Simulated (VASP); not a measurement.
Computed with PBE GGA, VASP's PBE PAW potentials (set 64) (plane waves; VASP).

Input for VASP

POSCAR:
```
Pd(110) slab
1
    2.7882083655    -0.0000000000    -0.0000000000
   -0.0000000000     3.9431226282     0.0000000000
    0.0000000000     0.0000000000    31.9340952594
Pd
12
Direct
  0.0000000000   0.0000000000   0.2598940000
  0.5000000000   0.5000000000   0.3035490000
  0.0000000000   0.0000000000   0.3472050000
  0.5000000000   0.5000000000   0.3908610000
  0.0000000000   0.0000000000   0.4345160000
  0.5000000000   0.5000000000   0.4781720000
  0.0000000000   0.0000000000   0.5218280000
  0.5000000000   0.5000000000   0.5654840000
  0.0000000000   0.0000000000   0.6091390000
  0.5000000000   0.5000000000   0.6527950000
  0.0000000000   0.0000000000   0.6964510000
  0.5000000000   0.5000000000   0.7401060000
```

### INCAR
```
ALGO = Normal
DIPOL = 0.5 0.5 0.5
EDIFF = 1E-5
EDIFFG = -0.03
ENCUT = 400
GGA = PE
IBRION = 2
IDIPOL = 3
ISIF = 2
ISMEAR = 1
LASPH = .TRUE.
LCHARG = .FALSE.
LDIPOL = .TRUE.
LMAXMIX = 4
LREAL = .FALSE.
LWAVE = .TRUE.
NELM = 100
NELMIN = 4
NSW = 50
PREC = Normal
SIGMA = 0.1
SYSTEM = Pd(110) slab
```

### KPOINTS
```
Automatic mesh
0
Gamma
10 7 1
0 0 0
```

POTCAR, in this order: Pd (PBE.64 set). Program: vasp_std.

Output of the run:

### OUTCAR
```
 ion  position               nearest neighbor table
   1  0.000  0.000  0.260-   3 2.79   2 2.79   2 2.79   2 2.79   2 2.79
   2  0.500  0.500  0.304-   1 2.79   1 2.79   1 2.79   1 2.79   3 2.79   3 2.79   3 2.79   3 2.79
                             4 2.79
   3  0.000  0.000  0.347-   1 2.79   5 2.79   4 2.79   4 2.79   4 2.79   4 2.79   2 2.79   2 2.79
                             2 2.79   2 2.79
   4  0.500  0.500  0.391-   6 2.79   5 2.79   5 2.79   5 2.79   5 2.79   3 2.79   3 2.79   3 2.79
                             3 2.79   2 2.79
   5  0.000  0.000  0.435-   3 2.79   4 2.79   4 2.79   4 2.79   4 2.79   6 2.79   6 2.79   6 2.79
                             6 2.79   7 2.79
   6  0.500  0.500  0.478-   4 2.79   5 2.79   7 2.79   5 2.79   7 2.79   5 2.79   7 2.79   5 2.79
                             7 2.79   8 2.79
   7  0.000  0.000  0.522-   9 2.79   8 2.79   6 2.79   6 2.79   8 2.79   6 2.79   8 2.79   6 2.79
                             8 2.79   5 2.79
   8  0.500  0.500  0.565-  10 2.79   9 2.79   9 2.79   9 2.79   9 2.79   7 2.79   7 2.79   7 2.79
                             7 2.79   6 2.79
   9  0.000  0.000  0.609-   7 2.79   8 2.79   8 2.79   8 2.79   8 2.79  10 2.79  10 2.79  10 2.79
                            10 2.79  11 2.79
  10  0.500  0.500  0.653-   8 2.79  12 2.79   9 2.79   9 2.79   9 2.79   9 2.79  11 2.79  11 2.79
                            11 2.79  11 2.79
  11  0.000  0.000  0.696-  12 2.79  12 2.79  12 2.79  12 2.79  10 2.79  10 2.79  10 2.79  10 2.79
                             9 2.79
  12  0.500  0.500  0.740-  10 2.79  11 2.79  11 2.79  11 2.79  11 2.79
  LATTYP: Found a simple orthorhombic cell.
 ALAT       =     2.7882083655
...
```

### OSZICAR
```
...
       N       E                     dE             d eps       ncg     rms          rms(c)
DAV:   1    -0.603819065430E+02   -0.19206E-01   -0.10707E+01  3456   0.102E+01    0.540E-01
DAV:   2    -0.605917332242E+02   -0.20983E+00   -0.89507E-01  3768   0.417E+00    0.515E+00
DAV:   3    -0.604044745327E+02    0.18726E+00   -0.56845E-01  3768   0.382E+00    0.114E+00
DAV:   4    -0.603950677132E+02    0.94068E-02   -0.47161E-02  3824   0.131E+00    0.425E-01
DAV:   5    -0.603956624723E+02   -0.59476E-03   -0.11165E-02  3696   0.712E-01    0.521E-01
DAV:   6    -0.603942248420E+02    0.14376E-02   -0.35822E-03  3616   0.463E-01    0.312E-01
DAV:   7    -0.603940719774E+02    0.15286E-03   -0.40971E-03  3720   0.318E-01    0.183E-01
DAV:   8    -0.603938221197E+02    0.24986E-03   -0.10445E-03  3584   0.258E-01    0.739E-02
DAV:   9    -0.603937767904E+02    0.45329E-04   -0.27198E-04  3640   0.961E-02    0.499E-02
DAV:  10    -0.603937709774E+02    0.58130E-05   -0.59099E-05  3552   0.465E-02
   2 F= -.60393771E+02 E0= -.60394444E+02  d E =-.310746E-01
       N       E                     dE             d eps       ncg     rms          rms(c)
DAV:   1    -0.603982089532E+02   -0.44322E-02   -0.13217E+01  3456   0.113E+01    0.619E-01
DAV:   2    -0.606771053561E+02   -0.27890E+00   -0.12073E+00  3712   0.484E+00    0.589E+00
DAV:   3    -0.604268400140E+02    0.25027E+00   -0.69209E-01  3760   0.437E+00    0.130E+00
DAV:   4    -0.604145668128E+02    0.12273E-01   -0.60794E-02  3848   0.150E+00    0.520E-01
DAV:   5    -0.604154263491E+02   -0.85954E-03   -0.15660E-02  3728   0.848E-01    0.631E-01
DAV:   6    -0.604133197214E+02    0.21066E-02   -0.51163E-03  3680   0.553E-01    0.374E-01
DAV:   7    -0.604130108269E+02    0.30889E-03   -0.56154E-03  3728   0.359E-01    0.204E-01
DAV:   8    -0.604127017826E+02    0.30904E-03   -0.12081E-03  3552   0.277E-01    0.863E-02
DAV:   9    -0.604126322828E+02    0.69500E-04   -0.38767E-04  3720   0.111E-01    0.594E-02
DAV:  10    -0.604126194136E+02    0.12869E-04   -0.93240E-05  3672   0.566E-02    0.490E-02
DAV:  11    -0.604126073893E+02    0.12024E-04   -0.33926E-05  2120   0.407E-02    0.263E-02
DAV:  12    -0.604126052402E+02    0.21491E-05   -0.19613E-05  1976   0.227E-02
   3 F= -.60412605E+02 E0= -.60412884E+02  d E =-.499089E-01
       N       E                     dE             d eps       ncg     rms          rms(c)
DAV:   1    -0.603443079353E+02    0.68299E-01   -0.53045E+01  3456   0.228E+01    0.135E+00
DAV:   2    -0.616190224979E+02   -0.12747E+01   -0.55893E+00  3768   0.112E+01    0.107E+01
DAV:   3    -0.604826666418E+02    0.11364E+01   -0.21065E+00  3776   0.950E+00    0.301E+00
DAV:   4    -0.604121321210E+02    0.70535E-01   -0.29310E-01  3888   0.334E+00    0.126E+00
DAV:   5    -0.604127664015E+02   -0.63428E-03   -0.72263E-02  3704   0.185E+00    0.131E+00
DAV:   6    -0.604034457450E+02    0.93207E-02   -0.24122E-02  3632   0.115E+00    0.710E-01
DAV:   7    -0.604034636388E+02   -0.17894E-04   -0.26187E-02  3760   0.872E-01    0.551E-01
DAV:   8    -0.604013640784E+02    0.20996E-02   -0.72162E-03  3584   0.696E-01    0.278E-01
DAV:   9    -0.604010249503E+02    0.33913E-03   -0.39649E-03  3696   0.325E-01    0.184E-01
DAV:  10    -0.604009234786E+02    0.10147E-03   -0.65832E-04  3600   0.187E-01    0.157E-01
DAV:  11    -0.604008180933E+02    0.10539E-03   -0.91958E-04  3800   0.165E-01    0.928E-02
DAV:  12    -0.604007451847E+02    0.72909E-04   -0.21279E-04  3680   0.805E-02    0.258E-02
DAV:  13    -0.604007458593E+02   -0.67457E-06   -0.13387E-05  2000   0.191E-02
   4 F= -.60400746E+02 E0= -.60399665E+02  d E =-.380495E-01
       N       E                     dE             d eps       ncg     rms          rms(c)
DAV:   1    -0.603889013776E+02    0.11844E-01   -0.25047E+01  3456   0.157E+01    0.833E-01
DAV:   2    -0.608706159710E+02   -0.48171E+00   -0.19582E+00  3712   0.609E+00    0.821E+00
DAV:   3    -0.604228132006E+02    0.44780E+00   -0.15537E+00  3768   0.541E+00    0.942E-01
DAV:   4    -0.604273380109E+02   -0.45248E-02   -0.95176E-02  3704   0.175E+00    0.130E+00
DAV:   5    -0.604202922807E+02    0.70457E-02   -0.51157E-02  3760   0.132E+00    0.755E-01
DAV:   6    -0.604171792446E+02    0.31130E-02   -0.97686E-03  3672   0.703E-01    0.421E-01
DAV:   7    -0.604173333240E+02   -0.15408E-03   -0.66032E-03  3720   0.512E-01    0.367E-01
DAV:   8    -0.604163280314E+02    0.10053E-02   -0.33154E-03  3608   0.473E-01    0.146E-01
DAV:   9    -0.604160828105E+02    0.24522E-03   -0.61806E-04  3656   0.139E-01    0.685E-02
DAV:  10    -0.604160510200E+02    0.31790E-04   -0.10476E-04  3744   0.697E-02    0.492E-02
DAV:  11    -0.604160398277E+02    0.11192E-04   -0.48953E-05  3088   0.450E-02    0.361E-02
DAV:  12    -0.604160367374E+02    0.30904E-05   -0.13950E-05  1904   0.256E-02
   5 F= -.60416037E+02 E0= -.60415959E+02  d E =-.533404E-01
       N       E                     dE             d eps       ncg     rms          rms(c)
DAV:   1    -0.604159968249E+02    0.43003E-04   -0.33523E-02  3488   0.572E-01    0.351E-02
DAV:   2    -0.604171842287E+02   -0.11874E-02   -0.49359E-03  3744   0.298E-01    0.427E-01
DAV:   3    -0.604160577758E+02    0.11265E-02   -0.41598E-03  3840   0.281E-01    0.673E-02
DAV:   4    -0.604160359648E+02    0.21811E-04   -0.18615E-04  3536   0.815E-02    0.341E-02
DAV:   5    -0.604160380801E+02   -0.21153E-05   -0.46739E-05  2128   0.456E-02
   6 F= -.60416038E+02 E0= -.60415908E+02  d E =-.533417E-01
       N       E                     dE             d eps       ncg     rms          rms(c)
DAV:   1    -0.604168855708E+02   -0.84961E-03   -0.13735E+00  3456   0.378E+00    0.139E-01
DAV:   2    -0.604247382149E+02   -0.78526E-02   -0.41224E-02  3672   0.889E-01    0.101E+00
DAV:   3    -0.604187541783E+02    0.59840E-02   -0.23865E-02  3672   0.708E-01    0.187E-01
DAV:   4    -0.604188724853E+02   -0.11831E-03   -0.40775E-03  3896   0.366E-01    0.263E-01
DAV:   5    -0.604185478017E+02    0.32468E-03   -0.72787E-04  3776   0.166E-01    0.141E-01
DAV:   6    -0.604185242653E+02    0.23536E-04   -0.23750E-04  3760   0.122E-01    0.130E-01
DAV:   7    -0.604184298263E+02    0.94439E-04   -0.54753E-04  3688   0.113E-01    0.418E-02
DAV:   8    -0.604184246772E+02    0.51490E-05   -0.51840E-05  3200   0.548E-02
   7 F= -.60418425E+02 E0= -.60418335E+02  d E =-.238660E-02
       N       E                     dE             d eps       ncg     rms          rms(c)
DAV:   1    -0.604178927501E+02    0.53708E-03   -0.10196E+00  3456   0.325E+00    0.127E-01
DAV:   2    -0.604233449143E+02   -0.54522E-02   -0.29110E-02  3688   0.759E-01    0.822E-01
DAV:   3    -0.604193727367E+02    0.39722E-02   -0.18444E-02  3696   0.620E-01    0.198E-01
DAV:   4    -0.604194308525E+02   -0.58116E-04   -0.42439E-03  3896   0.359E-01    0.246E-01
DAV:   5    -0.604191542048E+02    0.27665E-03   -0.65506E-04  3736   0.156E-01    0.130E-01
DAV:   6    -0.604191237652E+02    0.30440E-04   -0.18325E-04  3744   0.108E-01    0.114E-01
DAV:   7    -0.604190532669E+02    0.70498E-04   -0.42369E-04  3752   0.968E-02    0.325E-02
DAV:   8    -0.604190500141E+02    0.32528E-05   -0.35561E-05  2544   0.463E-02
   8 F= -.60419050E+02 E0= -.60418984E+02  d E =-.301193E-02
       N       E                     dE             d eps       ncg     rms          rms(c)
DAV:   1    -0.604191312466E+02   -0.77980E-04   -0.18460E-01  3456   0.138E+00    0.558E-02
DAV:   2    -0.604194929228E+02   -0.36168E-03   -0.29514E-03  3640   0.245E-01    0.136E-01
DAV:   3    -0.604196106017E+02   -0.11768E-03   -0.23546E-03  3672   0.216E-01    0.205E-01
DAV:   4    -0.604194291531E+02    0.18145E-03   -0.20676E-03  3784   0.200E-01    0.119E-01
DAV:   5    -0.604193582270E+02    0.70926E-04   -0.16007E-04  2824   0.692E-02    0.509E-02
DAV:   6    -0.604193562862E+02    0.19408E-05   -0.42322E-05  2520   0.523E-02
   9 F= -.60419356E+02 E0= -.60419290E+02  d E =-.306272E-03
```

**OUTCAR**
```
------------------------ aborting loop because EDIFF is reached ----------------------------------------
  FORCE on cell =-STRESS in cart. coord.  units (eV):
  Direction    XX          YY          ZZ          XY          YZ          ZX
  --------------------------------------------------------------------------------------
  Total       -3.8511038     -2.6550749     -1.2066286      0.0000000      0.0000000      0.0000000
  in kB      -17.5742045    -12.1162223     -5.5063534      0.0000000      0.0000000      0.0000000
  external PRESSURE =     -11.7322601 kB  Pullay stress =       0.0000000 kB
  volume of cell :      351.09
      direct lattice vectors                 reciprocal lattice vectors
     2.788208366  0.000000000  0.000000000     0.358653253  0.000000000  0.000000000
     0.000000000  3.943122628  0.000000000     0.000000000  0.253606112  0.000000000
     0.000000000  0.000000000 31.934095259     0.000000000  0.000000000  0.031314493
 POSITION                                       TOTAL-FORCE (eV/Angst)
 -----------------------------------------------------------------------------------
      0.00000      0.00000      8.37281         0.000000      0.000000      0.013122
      1.39410      1.97156      9.63837         0.000000      0.000000      0.025310
      0.00000      0.00000     11.08584         0.000000      0.000000      0.001840
      1.39410      1.97156     12.47428         0.000000      0.000000      0.008507
      0.00000      0.00000     13.87141         0.000000      0.000000      0.002287
      1.39410      1.97156     15.27087         0.000000      0.000000     -0.010728
      0.00000      0.00000     16.66323         0.000000      0.000000      0.010728
      1.39410      1.97156     18.06268         0.000000      0.000000     -0.002287
      0.00000      0.00000     19.45981         0.000000      0.000000     -0.008507
      1.39410      1.97156     20.84826         0.000000      0.000000     -0.001840
      0.00000      0.00000     22.29572         0.000000      0.000000     -0.025310
      1.39410      1.97156     23.56128         0.000000      0.000000     -0.013122
 -----------------------------------------------------------------------------------
    total drift:                                0.000000     -0.000000      0.000000
  FREE ENERGIE OF THE ION-ELECTRON SYSTEM (eV)
  ---------------------------------------------------
  free  energy   TOTEN  =       -60.4193562862 eV

  energy  without entropy=      -60.4191560185  energy(sigma->0) =      -60.41928953

 reached required accuracy - stopping structural energy minimisation
```
(Selected blocks of OUTCAR.)

**CONTCAR**
```
Pd(110) slab
   1.00000000000000
     2.7882083655000001    0.0000000000000000    0.0000000000000000
     0.0000000000000000    3.9431226281999998    0.0000000000000000
     0.0000000000000000    0.0000000000000000   31.9340952593999994
  Pd
    12
Direct
     0.0000000000000000    0.0000000000000000    0.2621904171077965
     0.5000000000000000    0.5000000000000000    0.3018207080942815
     0.0000000000000000    0.0000000000000000    0.3471473711751538
     0.5000000000000000    0.5000000000000000    0.3906258929013885
     0.0000000000000000    0.0000000000000000    0.4343762857292119
     0.5000000000000000    0.5000000000000000    0.4781995415525159
     0.0000000000000000    0.0000000000000000    0.5218004584474840
     0.5000000000000000    0.5000000000000000    0.5656237142707882
     0.0000000000000000    0.0000000000000000    0.6093741070986115
     0.5000000000000000    0.5000000000000000    0.6528526288248462
     0.0000000000000000    0.0000000000000000    0.6981792919057185
     0.5000000000000000    0.5000000000000000    0.7378095828922033
```

File OUTCAR:
```
 val. band max:        2.4814662422   @ k =   0.0000   0.2857   0.0000

 cond. band min:       2.4876017322   @ k =   0.1000   0.1429   0.0000


 Fermi energy:         2.4852236702

 k-point     1 :       0.0000    0.0000    0.0000
  band No.  band energies     occupation
      1      -4.1993      2.00000
      2      -3.7781      2.00000
      3      -3.1510      2.00000
      4      -2.4896      2.00000
      5      -2.4169      2.00000
      6      -2.2796      2.00000
      7      -2.2059      2.00000
      8      -2.0188      2.00000
      9      -1.9268      2.00000
     10      -1.7202      2.00000
     11      -1.6958      2.00000
     12      -1.4790      2.00000
     13      -1.3892      2.00000
     14      -1.1469      2.00000
     15      -1.1416      2.00000
     16      -0.8580      2.00000
     17      -0.7933      2.00000
     18      -0.7309      2.00000
     19      -0.6261      2.00000
     20      -0.5176      2.00000
     21      -0.4540      2.00000
     22      -0.3458      2.00000
     23      -0.2827      2.00000
     24      -0.2456      2.00000
     25      -0.1272      2.00000
     26      -0.1260      2.00000
     27      -0.1045      2.00000
     28      -0.1020      2.00000
     29       0.0003      2.00000
     30       0.0517      2.00000
     31       0.0701      2.00000
     32       0.1716      2.00000
     33       0.1985      2.00000
     34       0.3640      2.00000
     35       0.3712      2.00000
     36       0.4520      2.00000
     37       0.6274      2.00000
     38       0.7226      2.00000
     39       0.7709      2.00000
     40       0.7846      2.00000
     41       0.8565      2.00000
     42       0.9714      2.00000
     43       1.0986      2.00000
     44       1.1557      2.00000
     45       1.1796      2.00000
     46       1.2538      2.00000
     47       1.3008      2.00000
     48       1.3482      2.00000
     49       1.3844      2.00000
     50       1.4084      2.00000
     51       1.5085      2.00000
...
```

The cell is a thin slab with vacuum, built from Pd (fcc): (110) face.
